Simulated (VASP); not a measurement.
Computed with PBEsol GGA, VASP's PBE PAW potentials (set 64) (plane waves; VASP).

VASP input:

POSCAR:
```
Rb2MnF5
1
    5.9854600000     0.0000000000     0.0000000000
    0.0000000000     5.9854600000     0.0000000000
    0.0000000000     0.0000000000     4.1637200000
Rb Mn F
2 1 5
Direct
 -0.0029630000   0.4942460000   0.4868390000
  0.5026230000  -0.0012900000   0.5112700000
 -0.0028210000  -0.0086550000   0.0112650000
  0.0042290000   0.0032950000   0.5095990000
  0.7908890000   0.7786430000   0.0039030000
  0.2069000000   0.2232370000  -0.0052490000
  0.2263350000   0.7867210000  -0.0082930000
  0.7748060000   0.2238040000  -0.0093340000
```

INCAR:
```
# general
SYSTEM   =  Rb2MnF5
PREC     =  Accurate
ENCUT    =  400
LREAL    =  .False.
LASPH    =  .True.

# electronic loop
EDIFF    =  1E-6
NELM     =  100
ALGO     =  Normal
LMAXMIX  =  4

# smearing
ISMEAR   =  -1
SIGMA    =  0.05

# functional
GGA      =  PS

# spin
ISPIN    =  2

# ions
ISIF     =  2

# output
LWAVE    =  .False.
LCHARG   =  .False.
LORBIT   =  11
```

### KPOINTS
```
kpoints
0
gamma
 3 3 4
```

POTCAR, in this order: Rb_sv Mn_pv F (PBE.64 set). Program: vasp_std. The INCAR's line for the spin-polarised start is left out here.

What VASP printed:

OSZICAR:
```
       N       E                     dE             d eps       ncg     rms          rms(c)
DAV:   1     0.551437602193E+03    0.55144E+03   -0.31108E+04  3340   0.131E+03
DAV:   2    -0.212244598405E+01   -0.55356E+03   -0.53350E+03  3815   0.364E+02
DAV:   3    -0.475223148395E+02   -0.45400E+02   -0.45193E+02  3988   0.114E+02
DAV:   4    -0.489517734276E+02   -0.14295E+01   -0.14269E+01  4623   0.168E+01
DAV:   5    -0.489874718290E+02   -0.35698E-01   -0.35694E-01  4165   0.241E+00    0.268E+01
DAV:   6    -0.429444290334E+02    0.60430E+01   -0.32079E+01  3908   0.459E+01    0.198E+01
DAV:   7    -0.428919504636E+02    0.52479E-01   -0.46704E+00  3581   0.225E+01    0.141E+01
DAV:   8    -0.428547294540E+02    0.37221E-01   -0.32874E-01  4006   0.329E+00    0.749E+00
DAV:   9    -0.428245355584E+02    0.30194E-01   -0.17541E-01  3882   0.426E+00    0.152E+00
DAV:  10    -0.428225761416E+02    0.19594E-02   -0.39989E-02  3688   0.210E+00    0.341E-01
DAV:  11    -0.428266723228E+02   -0.40962E-02   -0.76415E-03  3303   0.519E-01    0.221E-01
DAV:  12    -0.428293017611E+02   -0.26294E-02   -0.14629E-03  3534   0.265E-01    0.981E-02
DAV:  13    -0.428308143971E+02   -0.15126E-02   -0.65778E-04  3204   0.132E-01    0.727E-02
DAV:  14    -0.428312267440E+02   -0.41235E-03   -0.14278E-04  3538   0.886E-02    0.436E-02
DAV:  15    -0.428313554976E+02   -0.12875E-03   -0.60882E-05  3215   0.452E-02    0.210E-02
DAV:  16    -0.428313696843E+02   -0.14187E-04   -0.16805E-05  3395   0.297E-02    0.998E-03
DAV:  17    -0.428313707287E+02   -0.10444E-05   -0.24467E-06  2728   0.103E-02    0.518E-03
DAV:  18    -0.428313711603E+02   -0.43154E-06   -0.67654E-07  2172   0.576E-03
   1 F= -.42831371E+02 E0= -.42827801E+02  d E =-.714091E-02  mag=     4.0000
```

### OUTCAR
```
------------------------ aborting loop because EDIFF is reached ----------------------------------------
  FORCE on cell =-STRESS in cart. coord.  units (eV):
  Direction    XX          YY          ZZ          XY          YZ          ZX
  --------------------------------------------------------------------------------------
  Total       -4.2340155     -4.7247532     -5.7915716      0.7835744      0.1792142      0.0694906
  in kB      -45.4764387    -50.7473214    -62.2057359      8.4161648      1.9248919      0.7463799
  external PRESSURE =     -52.8098320 kB  Pullay stress =       0.0000000 kB
  volume of cell :      149.17
      direct lattice vectors                 reciprocal lattice vectors
     5.985460000  0.000000000  0.000000000     0.167071537  0.000000000  0.000000000
     0.000000000  5.985460000  0.000000000     0.000000000  0.167071537  0.000000000
     0.000000000  0.000000000  4.163720000     0.000000000  0.000000000  0.240169848
 POSITION                                       TOTAL-FORCE (eV/Angst)
 -----------------------------------------------------------------------------------
      5.96773      2.95829      2.02706         0.045865     -0.079235      0.082098
      3.00843      5.97774      2.12879        -0.079340      0.095789     -0.026861
      5.96858      5.93366      0.04690         0.654567      2.143623     -0.323495
      0.02531      0.01972      2.12183        -0.117328     -0.123346     -0.280864
      4.73383      4.66054      0.01625        -0.945594     -0.914929      0.059286
      1.23839      1.33618      4.14186         0.056746     -0.199203      0.166354
      1.35472      4.70889      4.12919         0.313899     -0.472855      0.145502
      4.63757      1.33957      4.12486         0.071185     -0.449844      0.177980
 -----------------------------------------------------------------------------------
    total drift:                               -0.003356      0.004408     -0.001444
  FREE ENERGIE OF THE ION-ELECTRON SYSTEM (eV)
  ---------------------------------------------------
  free  energy   TOTEN  =       -42.8313711603 eV

  energy  without entropy=      -42.8242302494  energy(sigma->0) =      -42.82780070

 total charge

# of ion       s       p       d       tot
------------------------------------------
    1        1.933   5.363   0.019   7.316
    2        1.933   5.363   0.018   7.315
    3        0.293   6.356   4.892  11.542
    4        1.769   4.371   0.000   6.140
    5        1.773   4.371   0.000   6.144
    6        1.770   4.356   0.000   6.126
    7        1.771   4.361   0.000   6.132
    8        1.769   4.350   0.000   6.119
--------------------------------------------------
tot         13.012  38.892   4.930  56.833

 magnetization (x)

# of ion       s       p       d       tot
------------------------------------------
    1        0.000   0.000   0.000   0.001
    2        0.000   0.000   0.000   0.001
    3        0.027   0.026   3.578   3.632
    4        0.009   0.092   0.000   0.101
    5        0.000   0.041   0.000   0.042
    6        0.000   0.017   0.000   0.018
    7        0.001   0.039   0.000   0.041
    8        0.001   0.023   0.000   0.024
--------------------------------------------------
tot          0.039   0.240   3.579   3.858
```
(Selected blocks of OUTCAR.)

**OUTCAR**
```
 val. band max:        1.1677867701   @ k =  -0.3333   0.3333   0.5000

 cond. band min:       1.4427136975   @ k =   0.3333   0.3333   0.0000


 Fermi energy:         1.2848239680

 spin component 1

 k-point     1 :       0.0000    0.0000    0.0000
  band No.  band energies     occupation
      1     -50.2449      1.00000
      2     -50.0752      1.00000
      3     -49.7081      1.00000
      4     -25.3834      1.00000
      5     -25.2808      1.00000
      6     -23.1223      1.00000
      7     -22.6138      1.00000
      8     -22.3753      1.00000
      9     -22.1996      1.00000
     10     -21.9939      1.00000
     11      -9.6003      1.00000
     12      -9.5740      1.00000
     13      -9.4610      1.00000
     14      -9.4461      1.00000
     15      -9.4059      1.00000
     16      -9.2206      1.00000
     17      -6.1563      1.00000
     18      -5.7942      1.00000
     19      -5.6540      1.00000
     20      -5.2895      1.00000
     21      -4.9746      1.00000
     22      -4.6766      1.00000
     23      -4.6520      1.00000
     24      -4.4461      1.00000
     25      -3.6250      1.00000
     26      -3.5405      1.00000
     27      -3.4951      1.00000
     28      -3.3082      1.00000
     29      -3.2531      1.00000
     30      -3.2316      1.00000
     31      -2.7856      1.00000
     32      -1.2805      1.00000
     33      -1.2421      1.00000
     34      -1.2230      1.00000
     35      -0.7868      1.00000
     36       1.6243      0.00112
     37       3.6651      0.00000
     38       6.2975      0.00000
     39       6.7449      0.00000
     40       6.9412      0.00000
     41       7.9540      0.00000

 k-point     2 :       0.3333    0.0000    0.0000
  band No.  band energies     occupation
      1     -50.2448      1.00000
      2     -50.0752      1.00000
      3     -49.7080      1.00000
      4     -25.3665      1.00000
      5     -25.2927      1.00000
...
```

At this cut-off the stress carries a Pulay error, which pulls relaxed volumes low. The run has a spin-polarised start. Other spin orders were not tried in this run.

The structure comes from a computed database's Rb2MnF5 entry (P4/mmm); how it stands against other phases isn't given here. The cell was not relaxed at this level, atoms are displaced from their ideal sites.
